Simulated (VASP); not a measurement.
# SbI (P1) in VASP: further runs

One crystal, SbI, is run at these levels: PBE; tasks: single point, molecular dynamics.

Program: VASP 6.6.1. These are calculated values, not measurements. Logs are shortened: lines on timing, memory, paths and dates and some standing lists are left out, and cuts for length are marked.

### Step 1. The crystal as given

The typed cell holds 4 atoms: a = 4.833 Å, b = 4.734 Å, c = 6.692 Å, α = 91.72°, β = 89.54°, γ = 61.81°.

The cell was built by a generator and needn't be a form met in nature.

### Step 2. Single point, PBE

File INCAR:

```
ALGO = Fast
EDIFF = 1E-7
ENCUT = 520
GGA = PE
ISIF = 2
ISMEAR = 1
LASPH = True
LCHARG = False
LREAL = False
LWAVE = False
NBANDS = 20
NELM = 60
PREC = Accurate
SIGMA = 0.15
```

File KPOINTS:

```
k-points
0
Gamma
  4 4 2
```

File POSCAR:

```
SbI
1.0
    2.5061630000      4.1327580000      0.0187030000
   -2.4071510000      4.0755930000     -0.0730620000
    0.1215190000     -0.0415600000      6.6903190000
I Sb
2 2
Direct
    0.9736151741      0.0392041353      0.9857795731
    0.9935985038      0.9786299476      0.4778038818
    0.3233259061      0.3435178097      0.2514077331
    0.6859534123      0.6728527977      0.7856978994
```

Potentials or basis: VASP PAW PBE potentials, release 64 (I, Sb).

Started as:

```
cat potpaw_PBE.64/I/POTCAR potpaw_PBE.64/Sb/POTCAR > POTCAR
mpirun -np 1 vasp_std > vasp.out
```

OUTCAR:

```text
EDIFF = 1E-7
   ENCUT = 520
   GGA = PE
   ISIF = 2
   ISMEAR = 1
   LASPH = True
   LREAL = False
   NELM = 60
   PREC = Accurate

 ion  position               nearest neighbor table
   1  0.974  0.039  0.986-   4 2.98   4 3.01   3 3.21   3 3.25   4 3.29   2 3.31   2 3.40   3 3.46

   2  0.994  0.979  0.478-   3 3.01   3 3.25   4 3.27   3 3.27   1 3.31   1 3.40   4 3.49   4 3.64

   3  0.323  0.344  0.251-   2 3.01   1 3.21   2 3.25   1 3.25   2 3.27   1 3.46
   4  0.686  0.673  0.786-   1 2.98   1 3.01   2 3.27   1 3.29   2 3.49   2 3.64

  LATTYP: Found a triclinic cell.
 ALAT       =     4.9145033437
 B/A-ratio  =     0.9632587503
 C/A-ratio  =     1.3615926377
 COS(alpha) =     0.0300120760
 COS(beta)  =     0.0367522690
 COS(gamma) =     0.4986388990

  Lattice vectors:

 A1 = (  -4.9133140000,  -0.0571650000,  -0.0917650000)
 A2 = (  -2.4071510000,   4.0755930000,  -0.0730620000)
 A3 = (  -0.1215190000,   0.0415600000,  -6.6903190000)

Analysis of symmetry for initial positions (statically):
=====================================================================
 Subroutine PRICEL returns:
 Original cell was already a primitive cell.

 Routine SETGRP: Setting up the symmetry group for a
 triclinic supercell.

 Subroutine GETGRP returns: Found  1 space group operations
 (whereof  1 operations were pure point group operations)
 out of a pool of  2 trial point group operations.

The static configuration has the point symmetry C_1 .

Analysis of symmetry for dynamics (positions and initial velocities):
=====================================================================
 Subroutine PRICEL returns:
 Original cell was already a primitive cell.

 Routine SETGRP: Setting up the symmetry group for a
 triclinic supercell.

 Subroutine GETGRP returns: Found  1 space group operations
 (whereof  1 operations were pure point group operations)
 out of a pool of  2 trial point group operations.

The dynamic configuration has the point symmetry C_1 .

 Subroutine INISYM returns: Found  1 space group operations
 (whereof  1 operations are pure point group operations),
 and found     1 'primitive' translations

----------------------------------------------------------------------------------------

                                     Primitive cell

  volume of cell :     134.8403

  direct lattice vectors                    reciprocal lattice vectors
     2.506163000  4.132758000  0.018703000     0.202194537  0.119368797 -0.002931028
    -2.407151000  4.075593000 -0.073062000    -0.205059153  0.124330425  0.004496909
     0.121519000 -0.041560000  6.690319000    -0.002804601  0.001024058  0.149527006

  length of vectors
     4.833310612  4.733938349  6.691551571     0.234819359  0.239848979  0.149556812

  position of ions in fractional coordinates (direct lattice)
     0.973615174  0.039204135  0.985779573
     0.993598504  0.978629948  0.477803882
     0.323325906  0.343517810  0.251407733
     0.685953412  0.672852798  0.785697899

  ion indices of the primitive-cell ions
   primitive index   ion index
                 1           1
                 2           2
                 3           3
                 4           4

----------------------------------------------------------------------------------------

 KPOINTS: k-points

Automatic generation of k-mesh.
 Grid dimensions read from file:
 generate k-points for:    4    4    2

 Generating k-lattice:

  Cartesian coordinates                     Fractional coordinates (reciprocal lattice)
     0.050548634  0.029842199 -0.000732757     0.250000000 -0.000000000  0.000000000
    -0.051264788  0.031082606  0.001124227     0.000000000  0.250000000  0.000000000
    -0.001402301  0.000512029  0.074763503    -0.000000000  0.000000000  0.500000000

  Length of vectors
     0.058704840  0.059962245  0.074778406

  Shift w.r.t. Gamma in fractional coordinates (k-lattice)
     0.000000000  0.000000000  0.000000000

 Subroutine IBZKPT returns following result:
 ===========================================

 Found     20 irreducible k-points:

 Following reciprocal coordinates:
            Coordinates               Weight
  0.000000  0.000000  0.000000      1.000000
  0.250000 -0.000000  0.000000      2.000000
  0.500000 -0.000000  0.000000      1.000000
  0.000000  0.250000 -0.000000      2.000000
  0.250000  0.250000 -0.000000      2.000000
  0.500000  0.250000 -0.000000      2.000000
[... 12 lines left out ...]
  0.250000  0.500000  0.500000      2.000000
  0.500000  0.500000  0.500000      1.000000
   k-points           NKPTS =     20   k-points in BZ     NKDIM =     20   number of bands    NBANDS=     20
   number of dos      NEDOS =    301   number of ions     NIONS =      4
   total plane-waves  NPLWV =  64800
   dimension x,y,z NGX =    36 NGY =   36 NGZ =   50
   dimension x,y,z NGXF=    72 NGYF=   72 NGZF=  100
   ions per type =               2   2
   NGX,Y,Z   is equivalent  to a cutoff of  12.38, 12.64, 12.42 a.u.
   NGXF,Y,Z  is equivalent  to a cutoff of  24.77, 25.28, 24.84 a.u.
 SYSTEM =  unknown system
   PREC   = accura    normal or accurate (medium, high low for compatibility)
   ISTART =      0    job   : 0-new  1-cont  2-samecut
   ICHARG =      2    charge: 1-file 2-atom 10-const
   ISPIN  =      1    spin polarized calculation?
   LNONCOLLINEAR =      F non collinear calculations
   LSORBIT =      F    spin-orbit coupling
   LASPH  =      T    aspherical Exc in radial PAW
   ENCUT  =  520.0 eV  38.22 Ry    6.18 a.u.   8.99  8.80 12.44*2*pi/ulx,y,z
   NELM   =     60;   NELMIN=  2; NELMDL= -5     # of ELM steps
   EDIFF  = 0.1E-06   stopping-criterion for ELM
   LREAL  =      F    real-space projection
   EDIFFG = 0.1E-05   stopping-criterion for IOM
   NSW    =      0    number of steps for IOM
   IBRION =     -1    ionic relax: 0-MD 1-quasi-New 2-CG
   NFREE  =      0    steps in history (QN), initial steepest desc. (CG)
   ISIF   =      2    stress and relaxation
   ISYM   =      2    0-nonsym 1-usesym 2-fastsym
   POTIM  = 0.5000    time-step for ionic-motion
   TEBEG  =    0.0;   TEEND  =   0.0 temperature during run
   PSTRESS=    0.0 pullay stress
   NELECT =      24.0000    total number of electrons
   NUPDOWN=      -1.0000    fix difference up-down
   EMIN   =  10.00;   EMAX   =-10.00  energy-range for DOS
   EFERMI =   0.00;   METHOD = LEGACY
   ISMEAR =     1;   SIGMA  =   0.15  broadening in eV -4-tet -1-fermi 0-gaus
   EFERMI_NEDOS =   21; number of points for ismear=-14 and -15
   IALGO  =     68    algorithm
   IMIX   =      4    mixing-type and parameters
     AMIX     =   0.40;   BMIX     =  1.00
     AMIX_MAG =   1.60;   BMIX_MAG =  1.00
  volume/ion in A,a.u.               =      33.71       227.49
  Fermi-wavevector in a.u.,A,eV,Ry     =   0.920885  1.740220 11.538132  0.848029
  Thomas-Fermi vector in A             =   2.046240
   LORBIT       =      0    0 simple, 1 ext, 2 COOP (PROOUT), +10 PAW based schemes
   GGA     = PE    functional components
   LHFCALC =     F    Hartree Fock is set to
   AEXX    =    0.0000 exact exchange contribution
   IVDW    =     0    specifies the selected vdW correction
   LEPSILON=     F    determine dielectric tensor
   LRPA    =     F    only Hartree local field effects (RPA)
 non-spin polarized calculation
 RMM-DIIS sequential band-by-band and
 Methfessel and Paxton  Order N= 1 SIGMA  =   0.15
  energy-cutoff  :      520.00
  volume of cell :      134.84
 maximum number of plane-waves:      3642
   NGX = 17   NGY = 17   NGZ = 25

 number of electron      24.0000000 magnetization

 Free energy of the ion-electron system (eV)
  ---------------------------------------------------
  ext. energy  EPLUGINS =         0.00000000
  ---------------------------------------------------
  free energy    TOTEN  =        -8.58449296 eV

  energy without entropy =       -8.57985122  energy(sigma->0) =       -8.58294572

 E-fermi :   6.4101     XC(G=0):  -9.0689

 val. band max:        6.3896972060   @ k =   0.5000   0.5000   0.5000
 cond. band min:       6.4402637062   @ k =   0.5000   0.2500  -0.0000
 fundamental gap:      0.0505665001
 Fermi energy:         6.4101062561

 k-point     1 :       0.0000    0.0000    0.0000
  band No.  band energies     occupation
      1      -8.7143      2.00000
      2      -7.2355      2.00000
      3      -3.1734      2.00000
      4      -1.8302      2.00000
      5       1.4917      2.00000
      6       1.7534      2.00000
[... 12 lines left out ...]
     19      10.8483      0.00000
     20      10.9900      0.00000

 k-point     2 :       0.2500   -0.0000    0.0000
  band No.  band energies     occupation
      1      -8.5372      2.00000
      2      -7.1499      2.00000
      3      -3.1544      2.00000
      4      -2.4760      2.00000
      5       0.7731      2.00000
      6       1.1544      2.00000
[... 12 lines left out ...]
     19      11.6414      0.00000
     20      12.4684      0.00000

 k-point     3 :       0.5000   -0.0000    0.0000
  band No.  band energies     occupation
      1      -8.3317      2.00000
      2      -7.0605      2.00000
      3      -3.6069      2.00000
      4      -2.4056      2.00000
      5      -0.0580      2.00000
      6       0.8722      2.00000
[... 12 lines left out ...]
     19      12.8467      0.00000
     20      12.9759      0.00000

 k-point     4 :       0.0000    0.2500   -0.0000
  band No.  band energies     occupation
      1      -8.5061      2.00000
      2      -7.1304      2.00000
      3      -3.0785      2.00000
      4      -2.6935      2.00000
      5       0.5929      2.00000
      6       1.2909      2.00000
[... 337 lines left out ...]
 k-point    19 :       0.2500    0.5000    0.5000
  band No.  band energies     occupation
      1      -7.9210      2.00000
      2      -7.5052      2.00000
      3      -3.2694      2.00000
      4      -3.0635      2.00000
      5       0.7788      2.00000
      6       1.0692      2.00000
[... 12 lines left out ...]
     19      12.5178      0.00000
     20      12.8855      0.00000

 k-point    20 :       0.5000    0.5000    0.5000
  band No.  band energies     occupation
      1      -7.9005      2.00000
      2      -7.5098      2.00000
      3      -3.3879      2.00000
      4      -2.9665      2.00000
      5       1.2685      2.00000
      6       1.3677      2.00000
[... 12 lines left out ...]
     19      12.9280      0.00000
     20      13.0625      0.00000

------------------------ aborting loop because EDIFF is reached ----------------------------------------

  FORCE on cell =-STRESS in cart. coord.  units (eV):
  Direction    XX          YY          ZZ          XY          YZ          ZX
  --------------------------------------------------------------------------------------
  -------------------------------------------------------------------------------------
  Total        1.6805606      2.3267741      8.6803928     -0.3764712      0.3449466     -0.1375512
  in kB       19.9684753     27.6468055    103.1407085     -4.4732427      4.0986663     -1.6343877
  external PRESSURE =      50.2519964 kB  Pullay stress =       0.0000000 kB

 VOLUME and BASIS-vectors are now :
 -----------------------------------------------------------------------------
  energy-cutoff  :      520.00
  volume of cell :      134.84
      direct lattice vectors                 reciprocal lattice vectors
     2.506163000  4.132758000  0.018703000     0.202194537  0.119368797 -0.002931028
    -2.407151000  4.075593000 -0.073062000    -0.205059153  0.124330425  0.004496909
     0.121519000 -0.041560000  6.690319000    -0.002804601  0.001024058  0.149527006

 POSITION                                       TOTAL-FORCE (eV/Angst)
 -----------------------------------------------------------------------------------
      2.46546      4.14253      6.61052         0.035146      0.182756      0.140981
      0.19247      8.07494      3.14374         0.050452      0.098614      0.776696
      0.01396      2.72582      1.66295        -0.022226      0.065075     -0.376795
      0.19493      5.54450      5.22024        -0.063372     -0.346445     -0.540883
 -----------------------------------------------------------------------------------
    total drift:                                0.000088      0.000080      0.000030

  FREE ENERGIE OF THE ION-ELECTRON SYSTEM (eV)
  ---------------------------------------------------
  free  energy   TOTEN  =        -8.5844929636 eV

  energy  without entropy=       -8.5798512250  energy(sigma->0) =       -8.58294572
```

Wall time 24 s (1 thread of Intel Xeon 6975P-C (Granite Rapids), shared host); peak memory 0.25 GiB.

What came out:

| Item | Value |
| --- | --- |
| Free energy | -8.5845 eV |
| Pressure | 5.0 GPa |
| Largest force | 0.785 eV/Å |
| Band gap on the k mesh | none (metal or under the smearing width) |

Forces in eV/Å, atoms in the order of the input:
```
I    0.035  0.183  0.141
I    0.050  0.099  0.777
Sb  -0.022  0.065 -0.377
Sb  -0.063 -0.346 -0.541
```

Levels at points of the mesh, in eV from the Fermi level:
```tsv
k point	band 8	band 9	band 10	band 11	band 12	band 13	band 14	band 15	band 16	band 17
(0.00, 0.00, 0.00)	-3.49	-3.13	-1.72	-1.51	-1.46	-1.00	0.78	1.17	1.46	3.92
(0.50, 0.00, 0.00)	-3.61	-2.67	-1.58	-1.31	-0.75	-0.31	1.52	1.91	2.33	4.15
(0.00, 0.50, 0.00)	-3.45	-2.69	-1.89	-0.93	-0.76	-0.41	1.83	2.13	2.43	3.86
(0.50, 0.50, 0.00)	-3.65	-2.76	-1.56	-1.27	-0.88	-0.31	2.00	2.12	2.21	4.14
(0.00, 0.00, 0.50)	-3.72	-3.59	-3.43	-0.83	-0.40	-0.26	-0.18	0.07	0.30	5.40
(0.50, 0.00, 0.50)	-4.55	-3.74	-3.49	-0.23	0.26	0.81	1.09	1.16	1.50	5.07
(0.00, 0.50, 0.50)	-4.36	-3.87	-3.74	-0.02	0.30	0.65	1.07	1.46	1.54	5.04
(0.50, 0.50, 0.50)	-4.49	-3.77	-3.62	-0.02	0.12	0.76	1.13	1.22	1.54	5.25
```

Caveat: the k mesh is coarse (spacing up to 0.47 Å⁻¹), so the values aren't converged. Spin-orbit coupling is left out, which matters for the levels of I, Sb.

### Step 3. Single point, PBE

File INCAR:

```
SYSTEM = SbI
PREC = Accurate
ENCUT = 520
EDIFF = 1E-7
ISMEAR = 1
SIGMA = 0.15
LREAL = .FALSE.
LASPH = .TRUE.
NELM = 100
ALGO = Normal
ISIF = 2
LWAVE = .FALSE.
LCHARG = .TRUE.
GGA = PE
LELF = .TRUE.
LVHAR = .TRUE.
NBANDS = 20
```

File KPOINTS:

```
regular mesh
0
G
  4 4 2
  0 0 0
```

File POSCAR:

```
SbI
1.0
    2.5061630000      4.1327580000      0.0187030000
   -2.4071510000      4.0755930000     -0.0730620000
    0.1215190000     -0.0415600000      6.6903190000
I Sb
2 2
Direct
    0.9742986528      0.0342288621      0.9868975637
    0.9974296257      0.9799746651      0.4782278667
    0.3175548570      0.3469720550      0.2505114097
    0.6870186807      0.6731828029      0.7849871989
```

Potentials or basis: VASP PAW PBE potentials, release 64 (I, Sb).

Started as:

```
cat potpaw_PBE.64/I/POTCAR potpaw_PBE.64/Sb/POTCAR > POTCAR
mpirun -np 1 vasp_std > vasp.out
```

Wall time 32 s (1 thread of Intel Xeon 6975P-C (Granite Rapids), shared host); peak memory 0.25 GiB.

It converged, with:

```
Free energy            : -8.5896 eV
Pressure               : 5.0 GPa
Largest force          : 0.806 eV/Å
Band gap on the k mesh : none (metal or under the smearing width)
```

Forces in eV/Å, atoms in the order of the input:
```
I    0.022  0.182  0.095
I    0.017  0.097  0.800
Sb  -0.004  0.070 -0.345
Sb  -0.035 -0.348 -0.550
```

Stress tensor (GPa, compression positive):
```
 1.76 -0.42 -0.29
-0.42  2.76  0.51
-0.29  0.51 10.46
```

Levels at points of the mesh, in eV from the Fermi level:
| k point | band 8 | band 9 | band 10 | band 11 | band 12 | band 13 | band 14 | band 15 | band 16 | band 17 |
| --- | --- | --- | --- | --- | --- | --- | --- | --- | --- | --- |
| (0.00, 0.00, 0.00) | -3.45 | -3.13 | -1.70 | -1.50 | -1.47 | -1.06 | 0.77 | 1.18 | 1.54 | 3.92 |
| (0.50, 0.00, 0.00) | -3.61 | -2.68 | -1.57 | -1.27 | -0.77 | -0.40 | 1.50 | 1.91 | 2.37 | 4.16 |
| (0.00, 0.50, 0.00) | -3.44 | -2.68 | -1.85 | -0.94 | -0.75 | -0.45 | 1.82 | 2.13 | 2.46 | 3.85 |
| (0.50, 0.50, 0.00) | -3.61 | -2.73 | -1.54 | -1.27 | -0.88 | -0.32 | 2.01 | 2.11 | 2.27 | 4.08 |
| (0.00, 0.00, 0.50) | -3.72 | -3.60 | -3.42 | -0.85 | -0.41 | -0.24 | -0.17 | 0.05 | 0.33 | 5.41 |
| (0.50, 0.00, 0.50) | -4.56 | -3.77 | -3.54 | -0.21 | 0.26 | 0.80 | 1.07 | 1.14 | 1.48 | 5.08 |
| (0.00, 0.50, 0.50) | -4.36 | -3.85 | -3.74 | -0.04 | 0.32 | 0.68 | 1.07 | 1.44 | 1.55 | 5.05 |
| (0.50, 0.50, 0.50) | -4.50 | -3.77 | -3.63 | 0.00 | 0.13 | 0.77 | 1.13 | 1.23 | 1.54 | 5.24 |

Caveat: the k mesh is coarse (spacing up to 0.47 Å⁻¹), so the values aren't converged.

(Part 1 of 2 ends here.)
